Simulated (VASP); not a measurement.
# From an unnamed-code input to VASP: BeGeP2 (II-IV-V2 ordering on zincblende lattice)

Unnamed-code input

```yaml
crystal:
  lattice:
    - [1.8380516073, 1.0611995903, 5.9818405466]
    - [-1.8380516073, 1.0611995903, 5.9818405466]
    - [0.0, -2.1223991806, 5.9818405466]
  atoms:
    - { symbol: Be, position: [1.0072921885, 0.0072921885, 0.0072921885] }
    - { symbol: Ge, position: [0.4926761436, 0.4926761436, 0.4926761436] }
    - { symbol: P, position: [0.3664893882, 0.3664893882, 0.3664893882] }
    - { symbol: P, position: [0.8835422797, 0.8835422797, 0.8835422797] }
kpoints:
  mp_grid: { grid: [8, 8, 8] }
  band_path:
    path:
      - [[0.0, 0.0, 0.0], [0.5, 0.0, 0.0], [0.5, 0.1876480068, -0.1876480068]]
      - [[0.8123519932, 0.5, 0.1876480068], [0.5, 0.5, 0.5], [0.0, 0.0, 0.0], [0.3438240034, 0.0, -0.3438240034]]
      - [[0.6561759966, 0.3438240034, 0.0], [0.5, 0.5, 0.0], [0.6561759966, 0.6561759966, 0.1876480068], [0.5, 0.5, 0.5]]
      - [[0.5, 0.0, 0.0], [0.8123519932, 0.3438240034, 0.3438240034]]
    npoints: 10
hamiltonian:
  xc: pbe
scf:
  occupations: { method: fermi_dirac, width: 0.02 }
  n_extra_bands: 5
output:
  forces: true
  stress: true
  eigenvalues: true
```

**Question.** Write VASP inputs for this cell and level of theory.

**Answer.** 

INCAR

```
LWAVE = .FALSE.
NSW = 0
LCHARG = .FALSE.
ISMEAR = -1
GGA = PE
NBANDS = 21
ENCUT = 520
LASPH = .TRUE.
PREC = Accurate
EDIFF = 1E-7
ISIF = 2
NELM = 120
IBRION = -1
SIGMA = 0.02
LREAL = .FALSE.
```

KPOINTS

```
KPOINTS created by Atomic Simulation Environment
0
Gamma
8 8 8
0 0 0
```

KPOINTS_OPT

```
special points
10
Reciprocal
0.0000000000 0.0000000000 0.0000000000 1
0.5000000000 0.0000000000 0.0000000000 1
0.5000000000 0.1876480068 -0.1876480068 1
0.8123519932 0.5000000000 0.1876480068 1
0.5000000000 0.5000000000 0.5000000000 1
0.3438240034 0.0000000000 -0.3438240034 1
0.6561759966 0.3438240034 0.0000000000 1
0.5000000000 0.5000000000 0.0000000000 1
0.6561759966 0.6561759966 0.1876480068 1
0.8123519932 0.3438240034 0.3438240034 1
```

POSCAR

```
Be Ge P
 1.0000000000000000
     1.8380516073292106    1.0611995902759441    5.9818405466455253
    -1.8380516073292106    1.0611995902759441    5.9818405466455253
     0.0000000000000000   -2.1223991805518883    5.9818405466455253
 Be  Ge  P
   1   1   2
Cartesian
  1.8380516073292101  1.0611995902759437  6.1127026736236392
 -0.0000000000000000  0.0000000000000000  8.8413303961199752
 -0.0000000000000000 -0.0000000000000000  6.5768432458669333
 -0.0000000000000001 -0.0000000000000001 15.8556271009239733
```

VASP ran with the recommended PBE PAW datasets (26 valence electrons in the cell). Other inputs would serve too.

```csv
,unnamed code,VASP
gap between bands v and c,0.07 eV,0.07 eV
least direct gap,0.58 eV,0.59 eV
pressure,1.6 GPa,1.5 GPa
largest force,0.31 eV/Å,0.29 eV/Å
```

Datasets and cutoffs are each program's own. VASP's cell holds 26 valence electrons and the unnamed code's 26. The unnamed code's stress includes a Pulay correction; VASP's doesn't. The unnamed code solved a whole band path, VASP its corner points and band edges.

Cost: the PBE single point behind this (4 atoms in its input) took 4.3 min (wall time) on one MPI rank of Intel Xeon Platinum 8488C. Command: `mpirun -np 1 vasp_std`. The host was shared with other jobs, which can slow a run.
